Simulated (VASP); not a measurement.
# Rb3ScBr6 (P1) in VASP: further runs

Rb3ScBr6 is run at these levels: PBE; tasks: single point.

Program: VASP 6.6.1. These are calculated values, not measurements. Logs are shortened: lines on timing, memory, paths and dates and some standing lists are left out, and cuts for length are marked.

### 1 The cell of the first run

The typed cell holds 10 atoms: a = 7.630 Å, b = 7.571 Å, c = 7.639 Å, α = 59.91°, β = 60.27°, γ = 60.07°.

### 2 Single point, PBE

Contents of INCAR:

```
PREC = Accurate
ENCUT = 520
EDIFF = 1E-6
ISMEAR = 0
SIGMA = 0.1
LREAL = False
LASPH = True
NELM = 100
ALGO = Normal
ISIF = 2
LWAVE = False
LCHARG = False
GGA = PE
NBANDS = 51
```

Contents of KPOINTS:

```
Automatic mesh
0
Gamma
  3 3 3
```

Contents of POSCAR:

```
Rb3ScBr6
1.0
   -0.0226240000      5.3992520000      5.3912440000
    5.3617750000      0.0228720000      5.3457480000
    5.4052910000      5.3972720000     -0.0206440000
Rb Br Sc
3 6 1
Direct
    0.2588574160      0.2421780780      0.2558354446
    0.7592030886      0.7589968320      0.7620079977
    0.4995232413      0.5032822096      0.5039499713
    0.2357133505      0.7408642626      0.7628287353
    0.7629993486      0.2433178909      0.7664594400
    0.7844522691      0.2136737903      0.2382205993
    0.2407753036      0.7460331815      0.2391880916
    0.7571318694      0.7729311407      0.2480017236
    0.2210153822      0.2353844382      0.7744498596
    1.0081829333      0.9958702534      0.9894209031
```

Potentials or basis: VASP PAW PBE potentials, release 64 (Rb_sv, Br, Sc_sv).

The run is started by

```
$ cat potpaw_PBE.64/Rb_sv/POTCAR potpaw_PBE.64/Br/POTCAR potpaw_PBE.64/Sc_sv/POTCAR > POTCAR
$ mpirun -np 1 vasp_std > vasp.out
```

OUTCAR:

```text
PREC = Accurate
   ENCUT = 520
   EDIFF = 1E-6
   ISMEAR = 0
   LREAL = False
   LASPH = True
   NELM = 100
   ISIF = 2
   GGA = PE

 ion  position               nearest neighbor table
   1  0.259  0.242  0.256-   8 3.69   7 3.69   4 3.77   9 3.80   6 3.80   5 3.81   4 3.83   6 3.84
                             9 3.86   5 3.86   7 3.89   8 3.93   3 4.56  10 4.58   3 4.66   3 4.69
   2  0.759  0.759  0.762-   4 3.57   5 3.70   6 3.74   8 3.76   9 3.76   7 3.83   7 3.86   5 3.87
                             9 3.88   8 3.88   6 3.89   4 4.06  10 4.43   3 4.60   3 4.63   3 4.63
   3  0.500  0.503  0.504-   4 2.68   7 2.82   5 2.83   8 2.84   9 2.94   6 3.00   1 4.56   2 4.60
                             2 4.63   2 4.63   1 4.66   1 4.69   1 4.74   2 4.81
   4  0.236  0.741  0.763-  10 2.60   3 2.68   2 3.57   1 3.77   1 3.83   2 4.06
   5  0.763  0.243  0.766-  10 2.52   3 2.83   2 3.70   1 3.81   1 3.86   2 3.87
   6  0.784  0.214  0.238-  10 2.52   3 3.00   2 3.74   1 3.80   1 3.84   2 3.89
   7  0.241  0.746  0.239-  10 2.60   3 2.82   1 3.69   2 3.83   2 3.86   1 3.89
   8  0.757  0.773  0.248-  10 2.56   3 2.84   1 3.69   2 3.76   2 3.88   1 3.93
   9  0.221  0.235  0.774-  10 2.44   3 2.94   2 3.76   1 3.80   1 3.86   2 3.88
  10  0.008  0.996  0.989-   9 2.44   6 2.52   5 2.52   8 2.56   7 2.60   4 2.60   2 4.43   1 4.58

  LATTYP: Found a triclinic cell.
 ALAT       =     7.5714051509
 B/A-ratio  =     1.0088742314
 C/A-ratio  =     1.0049862313
 COS(alpha) =     0.0015036564
 COS(beta)  =     0.4947536721
 COS(gamma) =     0.5013416134

  Lattice vectors:

 A1 = (  -5.3617750000,  -0.0228720000,  -5.3457480000)
 A2 = (  -5.4052910000,  -5.3972720000,   0.0206440000)
 A3 = (  -5.3843990000,   5.3763800000,   0.0454960000)

Analysis of symmetry for initial positions (statically):
=====================================================================
 Subroutine PRICEL returns:
 Original cell was already a primitive cell.

 Routine SETGRP: Setting up the symmetry group for a
 triclinic supercell.

 Subroutine GETGRP returns: Found  1 space group operations
 (whereof  1 operations were pure point group operations)
 out of a pool of  2 trial point group operations.

The static configuration has the point symmetry C_1 .

Analysis of symmetry for dynamics (positions and initial velocities):
=====================================================================
 Subroutine PRICEL returns:
 Original cell was already a primitive cell.

 Routine SETGRP: Setting up the symmetry group for a
 triclinic supercell.

 Subroutine GETGRP returns: Found  1 space group operations
 (whereof  1 operations were pure point group operations)
 out of a pool of  2 trial point group operations.

The dynamic configuration has the point symmetry C_1 .

 Subroutine INISYM returns: Found  1 space group operations
 (whereof  1 operations are pure point group operations),
 and found     1 'primitive' translations

----------------------------------------------------------------------------------------

                                     Primitive cell

  volume of cell :     312.6140

  direct lattice vectors                    reciprocal lattice vectors
    -0.022624000  5.399252000  5.391244000    -0.092295700  0.092785390  0.092175424
     5.361775000  0.022872000  5.345748000     0.093436225 -0.093216476  0.093747036
     5.405291000  5.397272000 -0.020644000     0.091933604  0.092854380 -0.092606510

  length of vectors
     7.630068537  7.571405151  7.638595552     0.160074775  0.161889303  0.160155204

  position of ions in fractional coordinates (direct lattice)
     0.258857416  0.242178078  0.255835445
     0.759203089  0.758996832  0.762007998
     0.499523241  0.503282210  0.503949971
     0.235713350  0.740864263  0.762828735
     0.762999349  0.243317891  0.766459440
     0.784452269  0.213673790  0.238220599
     0.240775304  0.746033182  0.239188092
     0.757131869  0.772931141  0.248001724
     0.221015382  0.235384438  0.774449860
     0.008182933  0.995870253  0.989420903

  ion indices of the primitive-cell ions
   primitive index   ion index
                 1           1
                 2           2
                 3           3
                 4           4
                 5           5
                 6           6
                 7           7
                 8           8
                 9           9
                10          10

----------------------------------------------------------------------------------------

 KPOINTS: Automatic mesh

Automatic generation of k-mesh.
 Grid dimensions read from file:
 generate k-points for:    3    3    3

 Generating k-lattice:

  Cartesian coordinates                     Fractional coordinates (reciprocal lattice)
    -0.030765233  0.030928463  0.030725141     0.333333333  0.000000000  0.000000000
     0.031145408 -0.031072159  0.031249012     0.000000000  0.333333333  0.000000000
     0.030644535  0.030951460 -0.030868837     0.000000000  0.000000000  0.333333333

  Length of vectors
     0.053358258  0.053963101  0.053385068

  Shift w.r.t. Gamma in fractional coordinates (k-lattice)
     0.000000000  0.000000000  0.000000000

 Subroutine IBZKPT returns following result:
 ===========================================

 Found     14 irreducible k-points:

 Following reciprocal coordinates:
            Coordinates               Weight
  0.000000  0.000000  0.000000      1.000000
  0.333333  0.000000 -0.000000      2.000000
  0.000000  0.333333 -0.000000      2.000000
  0.333333  0.333333 -0.000000      2.000000
 -0.333333  0.333333 -0.000000      2.000000
  0.000000  0.000000  0.333333      2.000000
  0.333333  0.000000  0.333333      2.000000
 -0.333333  0.000000  0.333333      2.000000
 -0.000000  0.333333  0.333333      2.000000
  0.333333  0.333333  0.333333      2.000000
 -0.333333  0.333333  0.333333      2.000000
  0.000000 -0.333333  0.333333      2.000000
  0.333333 -0.333333  0.333333      2.000000
 -0.333333 -0.333333  0.333333      2.000000
   k-points           NKPTS =     14   k-points in BZ     NKDIM =     14   number of bands    NBANDS=     51
   number of dos      NEDOS =    301   number of ions     NIONS =     10
   total plane-waves  NPLWV = 201600
   dimension x,y,z NGX =    60 NGY =   56 NGZ =   60
   dimension x,y,z NGXF=   120 NGYF=  112 NGZF=  120
   ions per type =               3   6   1
   NGX,Y,Z   is equivalent  to a cutoff of  13.07, 12.30, 13.06 a.u.
   NGXF,Y,Z  is equivalent  to a cutoff of  26.15, 24.59, 26.12 a.u.
 SYSTEM =  unknown system
   PREC   = accura    normal or accurate (medium, high low for compatibility)
   ISTART =      0    job   : 0-new  1-cont  2-samecut
   ICHARG =      2    charge: 1-file 2-atom 10-const
   ISPIN  =      1    spin polarized calculation?
   LNONCOLLINEAR =      F non collinear calculations
   LSORBIT =      F    spin-orbit coupling
   LASPH  =      T    aspherical Exc in radial PAW
   ENCUT  =  520.0 eV  38.22 Ry    6.18 a.u.  14.19 14.08 14.20*2*pi/ulx,y,z
   NELM   =    100;   NELMIN=  2; NELMDL= -5     # of ELM steps
   EDIFF  = 0.1E-05   stopping-criterion for ELM
   LREAL  =      F    real-space projection
   EDIFFG = 0.1E-04   stopping-criterion for IOM
   NSW    =      0    number of steps for IOM
   IBRION =     -1    ionic relax: 0-MD 1-quasi-New 2-CG
   NFREE  =      0    steps in history (QN), initial steepest desc. (CG)
   ISIF   =      2    stress and relaxation
   ISYM   =      2    0-nonsym 1-usesym 2-fastsym
   POTIM  = 0.5000    time-step for ionic-motion
   TEBEG  =    0.0;   TEEND  =   0.0 temperature during run
   PSTRESS=    0.0 pullay stress
   NELECT =      80.0000    total number of electrons
   NUPDOWN=      -1.0000    fix difference up-down
   EMIN   =  10.00;   EMAX   =-10.00  energy-range for DOS
   EFERMI =   0.00;   METHOD = LEGACY
   ISMEAR =     0;   SIGMA  =   0.10  broadening in eV -4-tet -1-fermi 0-gaus
   EFERMI_NEDOS =   21; number of points for ismear=-14 and -15
   IALGO  =     38    algorithm
   IMIX   =      4    mixing-type and parameters
     AMIX     =   0.40;   BMIX     =  1.00
     AMIX_MAG =   1.60;   BMIX_MAG =  1.00
  volume/ion in A,a.u.               =      31.26       210.96
  Fermi-wavevector in a.u.,A,eV,Ry     =   1.039366  1.964118 14.698137  1.080283
  Thomas-Fermi vector in A             =   2.173893
   LORBIT       =      0    0 simple, 1 ext, 2 COOP (PROOUT), +10 PAW based schemes
   GGA     = PE    functional components
   LHFCALC =     F    Hartree Fock is set to
   AEXX    =    0.0000 exact exchange contribution
   IVDW    =     0    specifies the selected vdW correction
   LEPSILON=     F    determine dielectric tensor
   LRPA    =     F    only Hartree local field effects (RPA)
 non-spin polarized calculation
 Gauss-broadening in eV      SIGMA  =   0.10
  energy-cutoff  :      520.00
  volume of cell :      312.61
 maximum number of plane-waves:      8436
 NGX is ok and might be reduce to    60
   NGX = 29   NGY = 29   NGZ = 29

 number of electron      79.9999998 magnetization

 Free energy of the ion-electron system (eV)
  ---------------------------------------------------
  ext. energy  EPLUGINS =         0.00000000
  ---------------------------------------------------
  free energy    TOTEN  =       -34.18972223 eV

  energy without entropy =      -34.18972223  energy(sigma->0) =      -34.18972223

 E-fermi :   0.5631     XC(G=0):  -8.2223

 val. band max:        0.1369838907   @ k =   0.0000   0.0000   0.0000
 cond. band min:       3.4567906384   @ k =   0.0000   0.0000   0.0000
 fundamental gap:      3.3198067477
 Fermi energy:         0.5630699599

 k-point     1 :       0.0000    0.0000    0.0000
  band No.  band energies     occupation
      1     -48.1524      2.00000
      2     -26.8492      2.00000
      3     -26.8192      2.00000
      4     -26.8177      2.00000
      5     -25.2037      2.00000
      6     -25.1985      2.00000
[... 43 lines left out ...]
     50       6.7190      0.00000
     51       6.7362      0.00000

 k-point     2 :       0.3333    0.0000   -0.0000
  band No.  band energies     occupation
      1     -48.1524      2.00000
      2     -26.8492      2.00000
      3     -26.8192      2.00000
      4     -26.8177      2.00000
      5     -25.2035      2.00000
      6     -25.1986      2.00000
[... 43 lines left out ...]
     50       6.7185      0.00000
     51       6.9991      0.00000

 k-point     3 :       0.0000    0.3333   -0.0000
  band No.  band energies     occupation
      1     -48.1524      2.00000
      2     -26.8492      2.00000
      3     -26.8192      2.00000
      4     -26.8177      2.00000
      5     -25.2035      2.00000
      6     -25.1986      2.00000
[... 43 lines left out ...]
     50       6.7154      0.00000
     51       7.0651      0.00000
[... 487 lines left out ...]
 k-point    13 :       0.3333   -0.3333    0.3333
  band No.  band energies     occupation
      1     -48.1524      2.00000
      2     -26.8492      2.00000
      3     -26.8192      2.00000
      4     -26.8177      2.00000
      5     -25.2034      2.00000
      6     -25.1986      2.00000
[... 43 lines left out ...]
     50       7.4514      0.00000
     51       7.5364      0.00000

 k-point    14 :      -0.3333   -0.3333    0.3333
  band No.  band energies     occupation
      1     -48.1524      2.00000
      2     -26.8492      2.00000
      3     -26.8192      2.00000
      4     -26.8177      2.00000
      5     -25.2034      2.00000
      6     -25.1986      2.00000
[... 43 lines left out ...]
     50       7.3863      0.00000
     51       7.4813      0.00000

------------------------ aborting loop because EDIFF is reached ----------------------------------------

  FORCE on cell =-STRESS in cart. coord.  units (eV):
  Direction    XX          YY          ZZ          XY          YZ          ZX
  --------------------------------------------------------------------------------------
  -------------------------------------------------------------------------------------
  Total       15.4269893     14.7888552     15.7215682     -0.0291259      0.4443117     -0.0161198
  in kB       79.0648287     75.7943289     80.5745740     -0.1492731      2.2771411     -0.0826155
  external PRESSURE =      78.4779105 kB  Pullay stress =       0.0000000 kB

 VOLUME and BASIS-vectors are now :
 -----------------------------------------------------------------------------
  energy-cutoff  :      520.00
  volume of cell :      312.61
      direct lattice vectors                 reciprocal lattice vectors
    -0.022624000  5.399252000  5.391244000    -0.092295700  0.092785390  0.092175424
     5.361775000  0.022872000  5.345748000     0.093436225 -0.093216476  0.093747036
     5.405291000  5.397272000 -0.020644000     0.091933604  0.092854380 -0.092606510

 POSITION                                       TOTAL-FORCE (eV/Angst)
 -----------------------------------------------------------------------------------
      2.67551      2.78399      2.68491         0.009128     -0.028257     -0.003757
      8.17127      8.22925      8.13472        -0.050589     -0.053345     -0.080020
      5.41118      5.42852      5.37307        -1.749136      0.035158     -0.244455
      8.09033      5.40682      5.21551         2.029030     -0.040534     -0.093252
      5.43029      8.26198      5.39841        -0.068626      0.339621     -0.075154
      2.41558      5.52608      5.36650         0.697650      0.047692      0.060809
      5.28750      2.60803      5.28125        -0.235762     -0.733637      0.039131
      5.46768      5.44416      8.20866        -0.151786     -0.069315      0.323643
      5.44321      5.37862      2.43387        -0.175157      0.096024      0.909850
     10.68755      5.40713      5.34736        -0.304751      0.406594     -0.836794
 -----------------------------------------------------------------------------------
    total drift:                               -0.000302      0.000319     -0.000336

  FREE ENERGIE OF THE ION-ELECTRON SYSTEM (eV)
  ---------------------------------------------------
  free  energy   TOTEN  =       -34.1897222334 eV

  energy  without entropy=      -34.1897222333  energy(sigma->0) =      -34.18972223
```

Wall time 4.3 min (1 thread of Intel Xeon 6975P-C (Granite Rapids), shared host); peak memory 0.58 GiB.

Results:

| Property | Result |
| --- | --- |
| Free energy | -34.1897 eV |
| Pressure | 7.8 GPa |
| Largest force | 2.032 eV/Å |
| Band gap on the k mesh | 3.32 eV |

Forces on the atoms (eV/Å):
```
Rb   0.009 -0.028 -0.004
Rb  -0.051 -0.053 -0.080
Rb  -1.749  0.035 -0.244
Br   2.029 -0.041 -0.093
Br  -0.069  0.340 -0.075
Br   0.698  0.048  0.061
Br  -0.236 -0.734  0.039
Br  -0.152 -0.069  0.324
Br  -0.175  0.096  0.910
Sc  -0.305  0.407 -0.837
```

Caveat: the cell stands under pressure; forces of over 1 eV/Å act on the atoms, so gaps and moduli don't describe the material at rest.

(Part 1 of 2 ends here.)
